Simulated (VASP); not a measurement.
# What spin-orbit coupling changes in TaN, part 2 of 3

What does spin-orbit coupling change in TaN, and what does it cost? All runs use PBE. Left out of this account: 1 further run (fields: a reference on another mesh). The start is a computed cell from the Materials Project.

VASP 6.6.1, plane waves and PAW; the level of theory is named at each step.

So far. Step 2 (Band structure (PBE)): There is no gap at this level.

## 3. Bands along the symmetry lines (PBE + SOC)

This step: PBE, spin-orbit coupling; plane waves and PAW (Ta_pv, N) (VASP 6.6.1).

Levels along the symmetry lines show where the bands peak and cross; KPOINTS_OPT computes them in the converged potential. Spin-orbit coupling needs spinors and the noncollinear program, where each band holds one electron.

INCAR reads:

```
SYSTEM = TaN
PREC = Accurate
ENCUT = 520
EDIFF = 1E-06
NELM = 100
ISMEAR = -1
SIGMA = 0.05
LREAL = .FALSE.
ALGO = Normal
GGA = PE
LNONCOLLINEAR = .TRUE.
MAGMOM = 0 0 0 0 0 0
NBANDS = 28
GGA_COMPAT = .FALSE.
LASPH = .TRUE.
LSORBIT = .TRUE.
LMAXMIX = 4
LORBIT = 11
LWAVE = .FALSE.
LCHARG = .FALSE.
KPAR = 2
```

POSCAR reads:

```
TaN
1.0
    0.0000000000      2.2113230000      2.2113230000
    2.2113230000      0.0000000000      2.2113230000
    2.2113230000      2.2113230000      0.0000000000
Ta N
1 1
Direct
    0.5000000000      0.5000000000      0.5000000000
    0.0000000000      0.0000000000      0.0000000000
```

KPOINTS reads:

```
Automatic mesh
0
Gamma
13 13 13
0 0 0
```

KPOINTS_OPT reads:

```
Line mode
16
Line-mode
Reciprocal
  0.00000000   0.00000000   0.00000000 GAMMA
  0.50000000   0.00000000   0.50000000 X

  0.50000000   0.00000000   0.50000000 X
  0.50000000   0.25000000   0.75000000 W

  0.50000000   0.25000000   0.75000000 W
  0.37500000   0.37500000   0.75000000 K

  0.37500000   0.37500000   0.75000000 K
  0.00000000   0.00000000   0.00000000 GAMMA

  0.00000000   0.00000000   0.00000000 GAMMA
  0.50000000   0.50000000   0.50000000 L

  0.50000000   0.50000000   0.50000000 L
  0.62500000   0.25000000   0.62500000 U

  0.62500000   0.25000000   0.62500000 U
  0.50000000   0.25000000   0.75000000 W

  0.50000000   0.25000000   0.75000000 W
  0.50000000   0.50000000   0.50000000 L

  0.50000000   0.50000000   0.50000000 L
  0.37500000   0.37500000   0.75000000 K

  0.62500000   0.25000000   0.62500000 U
  0.50000000   0.00000000   0.50000000 X
```

Potentials, in the order of the species: Ta_pv and N (PBE family, release 64).

Run with:

```
mpirun -np 2 vasp_ncl
```

The program printed:

```text
[... set-up lines as in an earlier step ...]
 entering main loop
       N       E                     dE             d eps       ncg     rms          rms(c)
DAV:   1     0.130330548208E+03    0.13033E+03   -0.83529E+03  4704   0.121E+03
DAV:   2    -0.186821948845E+02   -0.14901E+03   -0.14124E+03  5472   0.369E+02
DAV:   3    -0.254854722239E+02   -0.68033E+01   -0.66605E+01  5616   0.746E+01
DAV:   4    -0.255490074175E+02   -0.63535E-01   -0.63354E-01  5204   0.743E+00
DAV:   5    -0.255494572220E+02   -0.44980E-03   -0.44975E-03  5272   0.587E-01    0.238E+01
DAV:   6    -0.226212437235E+02    0.29282E+01   -0.64414E+00  5132   0.285E+01    0.956E+00
DAV:   7    -0.225433262605E+02    0.77917E-01   -0.47233E-01  5000   0.714E+00    0.698E+00
DAV:   8    -0.225160114865E+02    0.27315E-01   -0.17472E-01  5020   0.378E+00    0.195E+00
DAV:   9    -0.225076118196E+02    0.83997E-02   -0.18122E-02  5124   0.119E+00    0.316E-01
DAV:  10    -0.225075745415E+02    0.37278E-04   -0.11378E-03  5428   0.322E-01    0.306E-01
DAV:  11    -0.225075335523E+02    0.40989E-04   -0.15196E-04  5388   0.147E-01    0.367E-02
DAV:  12    -0.225075286248E+02    0.49275E-05   -0.83202E-06  5420   0.343E-02    0.899E-03
DAV:  13    -0.225075284268E+02    0.19797E-06   -0.34481E-07  3128   0.666E-03
   1 F= -.22507528E+02 E0= -.22504888E+02  d E =-.528061E-02  mag=    -0.0000    -0.0000     0.0000
 Start KPOINTS_OPT (optional k-point list driver)
k-point batch [1-84\160]
       N       E                     dE             ncg
DAV:   1     0.711526412520E+03   -0.39538E+05     4712
DAV:   2    -0.115221904729E+05   -0.12234E+05     5460
DAV:   3    -0.120504179043E+05   -0.52823E+03     5508
DAV:   4    -0.120562556985E+05   -0.58378E+01     5436
DAV:   5    -0.120563280795E+05   -0.72381E-01     5508
DAV:   6    -0.120563303770E+05   -0.22975E-02     5808
DAV:   7    -0.120563304230E+05   -0.45935E-04     5016
DAV:   8    -0.120563304243E+05   -0.13024E-05     3532
DAV:   9    -0.120563304244E+05   -0.10491E-06     3000
k-point batch [85-160\160]
       N       E                     dE             ncg
DAV:   1     0.510511082721E+04   -0.52207E+05     4272
DAV:   2    -0.599132640899E+04   -0.11096E+05     4768
DAV:   3    -0.648609526523E+04   -0.49477E+03     5336
DAV:   4    -0.649162532495E+04   -0.55301E+01     4896
DAV:   5    -0.649169807022E+04   -0.72745E-01     5384
DAV:   6    -0.649170037126E+04   -0.23010E-02     5076
DAV:   7    -0.649170043010E+04   -0.58843E-04     4844
DAV:   8    -0.649170043142E+04   -0.13147E-05     3500
DAV:   9    -0.649170043151E+04   -0.95744E-07     2872
```

Wall time 36 s (2 MPI ranks of Intel Xeon 6975P-C (Granite Rapids), shared host); peak memory 0.57 GiB.

Parts of OUTCAR (step 3):

```text
The static configuration has the point symmetry O_h .

 Found     84 irreducible k-points:

   k-points           NKPTS =     84   k-points in BZ     NKDIM =     84   number of bands    NBANDS=     28

   NELECT =      16.0000    total number of electrons

 E-fermi :   9.3638

 k-point     1 :       0.0000    0.0000    0.0000
  band No.  band energies     occupation
    ...
     16       7.1338      1.00000
     17       7.1338      1.00000
     18       7.1338      1.00000
     19       7.5070      1.00000
     20       7.5070      1.00000
     21       9.4428      0.17081
     22       9.4428      0.17081
     23       9.4428      0.17081
     24       9.4428      0.17081
     25      10.7297      0.00000
    ...

 k-point     2 :       0.0769    0.0000    0.0000
  band No.  band energies     occupation
    ...
     16       7.3901      1.00000
     17       7.4058      1.00000
     18       7.4058      1.00000
     19       7.7492      1.00000
     20       7.7492      1.00000
     21       9.9970      0.00000
     22       9.9970      0.00000
     23       9.9987      0.00000
     24       9.9987      0.00000
     25      11.1677      0.00000
    ...

  Total        0.0160180      0.0160180      0.0160180      0.0000000      0.0000000      0.0000000
  in kB        1.1866781      1.1866781      1.1866781      0.0000000      0.0000000      0.0000000
  external PRESSURE =       1.1866781 kB  Pullay stress =       0.0000000 kB

 POSITION                                       TOTAL-FORCE (eV/Angst)
 -----------------------------------------------------------------------------------
      2.21132      2.21132      2.21132         0.000000     -0.000000      0.000000
      0.00000      0.00000      0.00000        -0.000000      0.000000     -0.000000
 -----------------------------------------------------------------------------------
    total drift:                               -0.000000     -0.000000     -0.000000

  FREE ENERGIE OF THE ION-ELECTRON SYSTEM (eV)
  ---------------------------------------------------
  free  energy   TOTEN  =       -22.5075284268 eV

  energy  without entropy=      -22.5022478191  energy(sigma->0) =      -22.50488812

 Spin-Orbit-Coupling matrix elements
 Ion:    1  E_soc:     -1.3277108
 Ion:    2  E_soc:     -0.0004304

 total charge
# of ion       s       p       d       tot
------------------------------------------
    1        0.270   6.212   2.435   8.917
    2        1.229   2.526   0.000   3.755
--------------------------------------------------
tot          1.498   8.739   2.435  12.672

 magnetization (x)
# of ion       s       p       d       tot
------------------------------------------
    1       -0.000   0.000  -0.000  -0.000
    2        0.000   0.000   0.000   0.000
--------------------------------------------------
tot         -0.000   0.000  -0.000  -0.000

 magnetization (y)
# of ion       s       p       d       tot
------------------------------------------
    1        0.000   0.000  -0.000   0.000
    2        0.000   0.000   0.000   0.000
--------------------------------------------------
tot          0.000   0.000  -0.000   0.000

 magnetization (z)
# of ion       s       p       d       tot
------------------------------------------
    1        0.000   0.000  -0.000   0.000
    2       -0.000   0.000   0.000   0.000
--------------------------------------------------
tot          0.000   0.000  -0.000   0.000

[... 7 parts as in an earlier step ...]

[... 5 further parts left out ...]
```

This step gave:

| Item | Value |
| --- | --- |
| SCF cycles | 13 |
| bands | 28 |
| free energy (TOTEN) | -22.51 eV |
| energy at zero smearing | -22.50 eV |
| Fermi energy | 9.364 eV |
| pressure | 0.1187 GPa |

On-site spin-orbit energy by atom:

```tsv
atom	on-site spin-orbit energy (eV)
Ta1	-1.33
N2	0.00
```

Electronic bands along the path, in eV, zero at the Fermi level; # counts the bands kept:

```tsv
point	#7	#8	#9	#10	#11	#12	#13	#14
Γ	-2.23	-2.23	-2.23	-2.23	-1.86	-1.86	0.08	0.08
0.47 of the way	-3.87	-3.87	0.79	0.79	1.11	1.11	1.48	1.48
X	-4.39	-4.39	2.00	2.00	3.09	3.09	3.66	3.66
0.47 of the way	-3.00	-3.00	2.38	2.38	2.92	2.92	3.55	3.55
W	-0.28	-0.28	-0.14	-0.14	3.25	3.25	4.09	4.09
0.47 of the way	-1.45	-1.45	1.07	1.07	3.14	3.14	4.19	4.19
K	-2.21	-2.21	2.22	2.22	2.56	2.56	4.46	4.46
0.47 of the way	-0.48	-0.48	-0.08	-0.08	1.63	1.63	2.13	2.13
Γ	-2.23	-2.23	-2.23	-2.23	-1.86	-1.86	0.08	0.08
0.53 of the way	-0.72	-0.72	-0.27	-0.27	-0.10	-0.10	4.14	4.14
L	1.66	1.66	1.73	1.73	2.14	2.14	3.76	3.76
0.53 of the way	-0.19	-0.19	1.61	1.61	1.98	1.98	5.06	5.06
U	-2.21	-2.21	2.22	2.22	2.56	2.56	4.46	4.46
0.47 of the way	-1.61	-1.61	1.25	1.25	3.09	3.09	4.23	4.23
W	-0.28	-0.28	-0.14	-0.14	3.25	3.25	4.09	4.09
0.47 of the way	0.08	0.08	0.51	0.51	2.58	2.58	4.93	4.93
L	1.66	1.66	1.73	1.73	2.14	2.14	3.76	3.76
0.53 of the way	-0.19	-0.19	1.61	1.61	1.98	1.98	5.06	5.06
K	-2.21	-2.21	2.22	2.22	2.56	2.56	4.46	4.46
jump to U	-2.21	-2.21	2.22	2.22	2.56	2.56	4.46	4.46
0.53 of the way	-3.83	-3.83	2.73	2.73	2.89	2.89	3.45	3.45
X	-4.39	-4.39	2.00	2.00	3.09	3.09	3.66	3.66
```

Of the projections kept (Ta, N), the largest for each band there; the rest of the weight can lie on other orbitals:

```tsv
point	#7	#8	#9	#10	#11	#12	#13	#14
Γ	Ta 1.00	Ta 1.00	Ta 1.00	Ta 1.00	Ta 1.00	Ta 1.00	Ta 1.00	Ta 1.00
X	N 0.87	N 0.87	Ta 1.00	Ta 1.00	Ta 0.98	Ta 0.98	Ta 1.00	Ta 1.00
W	Ta 0.68	Ta 0.68	Ta 0.70	Ta 0.70	Ta 0.96	Ta 0.96	Ta 0.88	Ta 0.88
K	Ta 0.74	Ta 0.74	Ta 0.87	Ta 0.87	Ta 0.91	Ta 0.91	Ta 0.85	Ta 0.85
Γ	Ta 1.00	Ta 1.00	Ta 1.00	Ta 1.00	Ta 1.00	Ta 1.00	Ta 1.00	Ta 1.00
L	Ta 0.85	Ta 0.85	Ta 0.93	Ta 0.93	Ta 0.81	Ta 0.81	Ta 0.73	Ta 0.73
```

There is no gap at this level. Without the coupling there was no gap either. The run took 4 times the core time, with 28 spinor bands against 20.

Of the bands kept, 6 cross the Fermi level on this path (spinor bands, one electron each).

## 4. Total and projected DOS (PBE)

This step: PBE; plane waves and PAW (Ta_pv, N) (VASP 6.6.1).

Here the states are counted by energy and projected on the atoms.

INCAR reads:

```
SYSTEM = TaN
PREC = Accurate
ENCUT = 520
EDIFF = 1E-06
NELM = 100
ISMEAR = -5
SIGMA = 0.05
LREAL = .FALSE.
ALGO = Normal
GGA = PE
NBANDS = 20
LASPH = .TRUE.
LORBIT = 11
LWAVE = .FALSE.
LCHARG = .FALSE.
KPAR = 2
NEDOS = 2001
```

POSCAR is that of step 3.

KPOINTS is that of step 3.

Run with:

```
mpirun -np 2 vasp_std
```

The program printed:

```text
[... set-up lines as in an earlier step ...]
 entering main loop
       N       E                     dE             d eps       ncg     rms          rms(c)
DAV:   1     0.995872580753E+02    0.99587E+02   -0.80634E+03  3368   0.849E+02
DAV:   2    -0.216309858005E+02   -0.12122E+03   -0.11409E+03  3792   0.260E+02
DAV:   3    -0.248484201125E+02   -0.32174E+01   -0.31749E+01  3992   0.381E+01
DAV:   4    -0.248577326308E+02   -0.93125E-02   -0.93252E-02  3660   0.219E+00
DAV:   5    -0.248577518242E+02   -0.19193E-04   -0.19198E-04  3856   0.993E-02    0.233E+01
DAV:   6    -0.219382907860E+02    0.29195E+01   -0.29482E+00  3884   0.197E+01    0.953E+00
DAV:   7    -0.218689805919E+02    0.69310E-01   -0.47058E-01  3544   0.508E+00    0.677E+00
DAV:   8    -0.218397032609E+02    0.29277E-01   -0.10393E-01  3672   0.256E+00    0.179E+00
DAV:   9    -0.218331629540E+02    0.65403E-02   -0.10752E-02  3696   0.824E-01    0.289E-01
DAV:  10    -0.218331085876E+02    0.54366E-04   -0.57950E-04  3680   0.245E-01    0.120E-01
DAV:  11    -0.218330796698E+02    0.28918E-04   -0.28766E-05  3712   0.513E-02    0.142E-02
DAV:  12    -0.218330794982E+02    0.17162E-06   -0.43488E-06  3764   0.160E-02
   1 F= -.21833079E+02 E0= -.21833079E+02  d E =0.000000E+00
 -----------------------------------------------------------------------------
|                                                                             |
|           W    W    AA    RRRRR   N    N  II  N    N   GGGG   !!!           |
|           W    W   A  A   R    R  NN   N  II  NN   N  G    G  !!!           |
|           W    W  A    A  R    R  N N  N  II  N N  N  G       !!!           |
|           W WW W  AAAAAA  RRRRR   N  N N  II  N  N N  G  GGG   !            |
|           WW  WW  A    A  R   R   N   NN  II  N   NN  G    G                |
|           W    W  A    A  R    R  N    N  II  N    N   GGGG   !!!           |
|                                                                             |
|     Tetrahedron method does not include variations of the Fermi             |
|     occupations, so forces and stress will be inaccurate. We suggest        |
|     using a different smearing scheme ISMEAR = 1 or 2 for metals in         |
|     relaxations.                                                            |
|                                                                             |
 -----------------------------------------------------------------------------
```

Run time: 5.6 s. Hardware: 2 MPI ranks; peak memory 0.3 GiB; 10 s of CPU time.

OUTCAR, selected parts (step 4):

```text
The static configuration has the point symmetry O_h .

 Found     84 irreducible k-points:

   NELECT =      16.0000    total number of electrons

 E-fermi :   9.3440

 k-point     1 :       0.0000    0.0000    0.0000
  band No.  band energies     occupation
    ...
      6       5.5770      2.00000
      7       5.5770      2.00000
      8       7.2942      2.00000
      9       7.2942      2.00000
     10       7.2942      2.00000
     11       9.4133      0.00000
     12       9.4133      0.00000
     13      10.7293      0.00000
     14      18.7535      0.00000
     15      21.6744      0.00000
    ...

 k-point     2 :       0.0769    0.0000    0.0000
  band No.  band energies     occupation
    ...
      6       5.1021      2.00000
      7       5.1021      2.00000
      8       7.5167      2.00000
      9       7.5167      2.00000
     10       7.5890      2.00000
     11       9.9747      0.00000
     12       9.9747      0.00000
     13      11.1660      0.00000
     14      19.1855      0.00000
     15      21.6741      0.00000
    ...

  Total       -0.0763412     -0.0763412     -0.0763412      0.0000000      0.0000000      0.0000000
  in kB       -5.6556600     -5.6556600     -5.6556600      0.0000000      0.0000000      0.0000000
  external PRESSURE =      -5.6556600 kB  Pullay stress =       0.0000000 kB

 POSITION                                       TOTAL-FORCE (eV/Angst)
 -----------------------------------------------------------------------------------
      2.21132      2.21132      2.21132         0.000000      0.000000      0.000000
      0.00000      0.00000      0.00000        -0.000000     -0.000000     -0.000000
 -----------------------------------------------------------------------------------
    total drift:                                0.000000     -0.000000     -0.000000

  FREE ENERGIE OF THE ION-ELECTRON SYSTEM (eV)
  ---------------------------------------------------
  free  energy   TOTEN  =       -21.8330794982 eV

  energy  without entropy=      -21.8330794982  energy(sigma->0) =      -21.83307950

 total charge
# of ion       s       p       d       tot
------------------------------------------
    1        0.269   6.212   2.426   8.907
    2        1.228   2.528   0.000   3.756
--------------------------------------------------
tot          1.498   8.739   2.426  12.663

[... 8 parts as in an earlier step ...]

[... 5 further parts left out ...]
```

With tetrahedra the forces and stress of a metal are not exact derivatives of the energy.

Numbers from this step:

```
SCF cycles             : 12
bands                  : 20
free energy (TOTEN)    : -21.83 eV
Fermi energy           : 9.344 eV
pressure               : -0.5656 GPa
DOS at the Fermi level : 0.7401 states/eV/cell
```

The density of states has structure finer than the step of the table below, so its rows give means over 1 eV, whole bins alone (the curve runs from -12.0 to 7.90 eV). Peaks (eV: height): total -6.7: 4.43, 1.9: 2.43, 4.7: 1.69; Ta d -6.7: 0.826, 1.9: 1.72, 3.4: 1.47, 4.7: 0.86; N p -6.7: 1.65, 7.3: 0.274; Ta s -8.9: 0.104, 3.4: 0.0577, 4.6: 0.0665; N s 4.6: 0.160.

States under -12.0 eV and over 7.9 eV are left out. Density of states against energy, zero at the Fermi level; means over each step; values in states/eV/cell:

```tsv
energy (eV)	total	Ta d	N p	Ta s	N s	Ta p
-11	0	0	0	0	0	0
-10	0.123	0.0195	0.0332	0.0180	9.3e-4	0.00129
-9	0.686	0.111	0.204	0.0806	0.00739	0.0146
-8	0.804	0.127	0.268	0.0672	0.00919	0.0326
-7	2.49	0.574	0.948	0.0164	0.00816	0.135
-6	1.40	0.331	0.535	0.00577	0.00427	0.0611
-5	0.471	0.0803	0.215	0.00152	0.00118	0.0196
-4	0.155	0.0471	0.0499	5.7e-4	2.7e-4	0.00415
-3	0.292	0.134	0.0548	0.00184	9.3e-4	0.00297
-2	0.500	0.269	0.0696	0.00379	0.00237	0.00182
-1	0.705	0.395	0.0947	0.00662	0.00497	0.00202
0	0.788	0.478	0.0919	0.00686	0.00652	0.00336
1	1.21	0.823	0.119	0.0110	0.0102	0.00435
2	1.99	1.43	0.192	0.0273	0.0278	0.00550
3	1.60	1.16	0.121	0.0422	0.0490	0.0104
4	1.08	0.587	0.107	0.0494	0.101	0.0331
5	1.12	0.551	0.137	0.0419	0.0893	0.0577
6	0.675	0.336	0.141	0.0154	0.0185	0.0354
7	0.712	0.323	0.183	0.0482	0.00529	0.0252
```

Of the states within 0.3 eV of the Fermi level, the largest shares in the PAW spheres are Ta d 61 % and N p 12 %. The rest lies in smaller channels or between the spheres.

(Part 2 of 3 ends here.)

[Lines on the potential files, build, host, timing and source positions are cut from VASP's logs without a mark.]

[Logs are printed without paths, hosts, clocks, repeated set-up lines and the standing remarks that a program may print on its own settings, such as how far it seeks lower states.]

[Hosts, paths, dates, database ids (printed as entryN), source tags and the programs' standing remarks are cut or masked in the printed files.]

[A measured line is paired with the nearest computed mode of its activity, which favours agreement.]

[In band tables of VASP the shares of atoms and orbitals are scaled to a sum of 1 inside the atoms' spheres.]
